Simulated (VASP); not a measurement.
Output of a VASP run:

**OUTCAR**
```
 ion  position               nearest neighbor table
   1  0.000  0.000  0.000-   2 2.53   3 2.53   3 2.53   2 2.53   3 2.53   2 2.53
   2  0.333  0.667  0.262-   1 2.53   1 2.53   1 2.53
   3  0.667  0.333  0.738-   1 2.53   1 2.53   1 2.53
  LATTYP: Found a hexagonal cell.
 ALAT       =     3.4774299608
 C/A-ratio  =     1.6959016450
 Subroutine PRICEL returns:
 Original cell was already a primitive cell.
 Subroutine GETGRP returns: Found 12 space group operations
The static configuration has the point symmetry D_3d.
The dynamic configuration has the point symmetry D_3d.
 Subroutine INISYM returns: Found 12 space group operations
 Subroutine IBZKPT returns following result:
 Found     58 irreducible k-points:

 Following reciprocal coordinates:
            Coordinates               Weight
  0.000000  0.000000  0.000000      1.000000
  0.100000  0.000000  0.000000      6.000000
  0.200000  0.000000  0.000000      6.000000
  0.300000  0.000000  0.000000      6.000000
  0.400000  0.000000  0.000000      6.000000
  0.500000  0.000000  0.000000      3.000000
  0.100000  0.100000  0.000000      6.000000
  0.200000  0.100000  0.000000     12.000000
  0.300000  0.100000  0.000000     12.000000
  0.400000  0.100000  0.000000     12.000000
  0.200000  0.200000  0.000000      6.000000
  0.300000  0.200000  0.000000     12.000000
  0.400000  0.200000  0.000000      6.000000
  0.300000  0.300000  0.000000      6.000000
  0.000000  0.000000  0.200000      2.000000
  0.100000  0.000000  0.200000      6.000000
  0.000000  0.100000  0.200000      6.000000
  0.200000  0.000000  0.200000      6.000000
  0.000000  0.200000  0.200000      6.000000
  0.300000  0.000000  0.200000      6.000000
  0.000000  0.300000  0.200000      6.000000
  0.400000  0.000000  0.200000      6.000000
  0.000000  0.400000  0.200000      6.000000
  0.500000  0.000000  0.200000      6.000000
  0.100000  0.100000  0.200000     12.000000
  0.200000  0.100000  0.200000     12.000000
 -0.100000  0.300000  0.200000     12.000000
  0.300000  0.100000  0.200000     12.000000
 -0.100000  0.400000  0.200000     12.000000
  0.400000  0.100000  0.200000     12.000000
 -0.100000  0.500000  0.200000     12.000000
  0.200000  0.200000  0.200000     12.000000
  0.300000  0.200000  0.200000     12.000000
 -0.200000  0.500000  0.200000     12.000000
  0.400000  0.200000  0.200000     12.000000
  0.300000  0.300000  0.200000     12.000000
  0.000000  0.000000  0.400000      2.000000
  0.100000  0.000000  0.400000      6.000000
  0.000000  0.100000  0.400000      6.000000
  0.200000  0.000000  0.400000      6.000000
   k-points           NKPTS =     58   k-points in BZ     NKDIM =     58   number of bands    NBANDS=     16
   number of dos      NEDOS =    301   number of ions     NIONS =      3
   total plane-waves  NPLWV =  37632
   dimension x,y,z NGX =    28 NGY =   28 NGZ =   48
   dimension x,y,z NGXF=    56 NGYF=   56 NGZF=   96
   ions per type =               1   2
   PREC   = accura    normal or accurate (medium, high low for compatibility)
   ISTART =      0    job   : 0-new  1-cont  2-samecut
   ICHARG =      2    charge: 1-file 2-atom 10-const
   ISPIN  =      1    spin polarized calculation?
   LNONCOLLINEAR =      F non collinear calculations
   LSORBIT =      F    spin-orbit coupling
   INIWAV =      1    electr: 0-lowe 1-rand  2-diag
   ENCUT  =  500.0 eV  36.75 Ry    6.06 a.u.   6.34  6.34 10.75*2*pi/ulx,y,z
   NELM   =    100;   NELMIN=  2; NELMDL= -5     # of ELM steps
   EDIFF  = 0.1E-05   stopping-criterion for ELM
   LREAL  =      F    real-space projection
   NLSPLINE    = F    spline interpolate recip. space projectors
   LMAXMIX     =    4 max onsite mixed and CHGCAR
   VOSKOWN=      0    Vosko Wilk Nusair interpolation
   EDIFFG = -.2E-01   stopping-criterion for IOM
   NSW    =     40    number of steps for IOM
...
```

OSZICAR:
```
...
DAV:   8    -0.195110891392E+02    0.22722E+00   -0.35838E+00  2304   0.145E+01    0.196E+00
DAV:   9    -0.194639640890E+02    0.47125E-01   -0.43738E-01  2328   0.505E+00    0.374E-01
DAV:  10    -0.194652773583E+02   -0.13133E-02   -0.14364E-02  2056   0.108E+00    0.215E-01
DAV:  11    -0.194653364411E+02   -0.59083E-04   -0.15851E-02  2800   0.811E-01    0.178E-01
DAV:  12    -0.194647963269E+02    0.54011E-03   -0.32107E-03  2624   0.368E-01    0.386E-02
DAV:  13    -0.194648031710E+02   -0.68441E-05   -0.39576E-05  1992   0.584E-02    0.199E-02
DAV:  14    -0.194647958606E+02    0.73104E-05   -0.40505E-05  2856   0.387E-02    0.467E-03
DAV:  15    -0.194647956882E+02    0.17236E-06   -0.15716E-06  1224   0.825E-03
   1 F= -.19464796E+02 E0= -.19464641E+02  d E =-.194648E+02
       N       E                     dE             d eps       ncg     rms          rms(c)
DAV:   1    -0.194666555052E+02   -0.18596E-02   -0.40473E-02  2168   0.247E+00    0.376E-01
DAV:   2    -0.194667075542E+02   -0.52049E-04   -0.37864E-02  2416   0.161E+00    0.276E-01
DAV:   3    -0.194649349840E+02    0.17726E-02   -0.15960E-02  2592   0.822E-01    0.831E-02
DAV:   4    -0.194648246372E+02    0.11035E-03   -0.84626E-04  1928   0.264E-01    0.200E-02
DAV:   5    -0.194648406414E+02   -0.16004E-04   -0.86743E-05  2480   0.592E-02    0.167E-02
DAV:   6    -0.194648471484E+02   -0.65070E-05   -0.15367E-05  2896   0.204E-02    0.119E-02
DAV:   7    -0.194648500568E+02   -0.29084E-05   -0.59148E-06  2168   0.175E-02    0.332E-03
DAV:   8    -0.194648500696E+02   -0.12835E-07   -0.34424E-06  1632   0.956E-03
   2 F= -.19464850E+02 E0= -.19464709E+02  d E =-.543814E-04
       N       E                     dE             d eps       ncg     rms          rms(c)
DAV:   1    -0.194649716492E+02   -0.12159E-03   -0.25645E-03  2152   0.621E-01    0.946E-02
DAV:   2    -0.194649709098E+02    0.73944E-06   -0.23296E-03  2432   0.400E-01    0.691E-02
DAV:   3    -0.194648624547E+02    0.10846E-03   -0.10220E-03  2600   0.207E-01    0.224E-02
DAV:   4    -0.194648544130E+02    0.80416E-05   -0.59779E-05  1984   0.702E-02    0.519E-03
DAV:   5    -0.194648558719E+02   -0.14588E-05   -0.53846E-06  2416   0.157E-02    0.394E-03
DAV:   6    -0.194648565025E+02   -0.63064E-06   -0.65571E-07  1048   0.470E-03
   3 F= -.19464857E+02 E0= -.19464711E+02  d E =-.608143E-04
       N       E                     dE             d eps       ncg     rms          rms(c)
DAV:   1    -0.194648646959E+02   -0.88241E-05   -0.19442E-04  1888   0.175E-01    0.251E-02
DAV:   2    -0.194648648298E+02   -0.13384E-06   -0.17533E-04  2576   0.111E-01    0.191E-02
DAV:   3    -0.194648565762E+02    0.82536E-05   -0.73339E-05  2472   0.553E-02    0.540E-03
DAV:   4    -0.194648561475E+02    0.42867E-06   -0.43221E-06  1872   0.187E-02
   4 F= -.19464856E+02 E0= -.19464710E+02  d E =-.604593E-04
       N       E                     dE             d eps       ncg     rms          rms(c)
DAV:   1    -0.194650196472E+02   -0.16307E-03   -0.59832E-03  2000   0.700E-01    0.902E-02
DAV:   2    -0.194650390612E+02   -0.19414E-04   -0.26813E-03  2416   0.417E-01    0.750E-02
DAV:   3    -0.194649230573E+02    0.11600E-03   -0.10848E-03  2480   0.221E-01    0.217E-02
DAV:   4    -0.194649153636E+02    0.76937E-05   -0.59578E-05  2384   0.661E-02    0.771E-03
DAV:   5    -0.194649158585E+02   -0.49488E-06   -0.39860E-06  2320   0.153E-02
   5 F= -.19464916E+02 E0= -.19464780E+02  d E =-.597110E-04
```

### OUTCAR
```
------------------------ aborting loop because EDIFF is reached ----------------------------------------
  FORCE on cell =-STRESS in cart. coord.  units (eV):
  Direction    XX          YY          ZZ          XY          YZ          ZX
  --------------------------------------------------------------------------------------
  Total        0.0019256      0.0019256      0.0235424      0.0000000      0.0000000     -0.0000000
  in kB        0.0498308      0.0498308      0.6092411      0.0000000      0.0000000     -0.0000000
  external PRESSURE =       0.2363009 kB  Pullay stress =       0.0000000 kB
  volume of cell :       61.91
      direct lattice vectors                 reciprocal lattice vectors
     1.739816460 -3.013450571  0.000000000     0.287386636 -0.165922748 -0.000000000
     1.739816460  3.013450571  0.000000000     0.287386636  0.165922748  0.000000000
     0.000000000 -0.000000000  5.904389141    -0.000000000  0.000000000  0.169365531
  FREE ENERGIE OF THE ION-ELECTRON SYSTEM (eV)
  ---------------------------------------------------
  free  energy   TOTEN  =       -19.4649158585 eV

  energy  without entropy=      -19.4645088762  energy(sigma->0) =      -19.46478020

 reached required accuracy - stopping structural energy minimisation
```
(Selected blocks of OUTCAR.)

File POSCAR:
```
TiSe2
1
    1.7387149514    -3.0115427027    -0.0000000000
    1.7387149514     3.0115427027     0.0000000000
   -0.0000000000     0.0000000000     5.8973791911
Ti Se
1 2
Direct
  0.0000000000   0.0000000000   0.0000000000
  0.3333330000   0.6666670000   0.2619489006
  0.6666670000   0.3333330000   0.7380510994
```

**Question.** Reconstruct the remaining input files.

**Answer.** This is not unique; one that fits is the input of the run itself, PBEsol GGA, plane waves, VASP's PBE PAW potentials (set 64).

### INCAR
```
SYSTEM=TiSe2
PREC=Accurate; ENCUT=500; LREAL=.FALSE.
LASPH=.TRUE.
EDIFF=1E-6; NELM=100; ALGO=Normal
LMAXMIX=4
ISMEAR=1; SIGMA=0.1
GGA=PS
IBRION=2; NSW=40; ISIF=3
EDIFFG=-0.02
LWAVE=.FALSE.; LCHARG=.FALSE.
```

File KPOINTS:
```
kpoints
0
Gamma
10 10 5
0 0 0
```

POTCAR, in this order: Ti_sv Se (PBE.64 set). Program: vasp_std.

Without a dispersion term in the relaxation, distances and binding between the weakly bound layers, chains or molecules are unreliable, and so is what depends on them.

The compound is TiSe2 in the 1T layered structure. This run relaxes it. Symmetry was kept, so distortions that lower it aren't found.
